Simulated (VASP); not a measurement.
# SiCCl2: single point with PBE+D3(BJ)

The system is SiCCl2, a slab with vacuum.

```
CELL_PARAMETERS angstrom
3.05371 0.00000 0.00000
-1.52686 2.64459 0.00000
0.00000 0.00000 32.00000
ATOMIC_POSITIONS crystal
C 0.33333 0.66667 0.50974
Si 0.66667 0.33333 0.49026
Cl 0.33333 0.66667 0.56536
Cl 0.66667 0.33333 0.42370
```

The cell was built by a generator and needn't be a form met in nature.

```
Program             : VASP 6.6.1
Task                : single point
Functional          : PBE
Dispersion          : D3(BJ)
Potentials or basis : VASP PAW PBE potentials, release 64 (C, Si, Cl)
Cutoff              : 520 eV
k mesh              : 9 × 9 × 1
Occupations         : gaussian, width 0.1 eV
Spin                : no spin polarisation
```

The largest force is 1.741 eV/Å. The band gap on the k mesh is 1.54 eV, direct and the dispersion energy per atom is -0.211 eV.

Forces on the atoms (eV/Å):
```
C    0.000  0.000 -0.758
Si   0.000  0.000 -1.311
Cl   0.000  0.000  0.328
Cl   0.000  0.000  1.741
```

Levels at points of the mesh, in eV from the valence-band top:
```tsv
k point	band 9	band 10	band 11	band 12	band 13	band 14
(0.00, 0.00, 0.00)	-0.65	0.00	0.00	1.54	4.01	4.27
```

Run time: 70 s on 1 thread of Intel(R) Xeon(R) Platinum 8488C (Sapphire Rapids), on a shared host, peak memory 0.38 GiB.
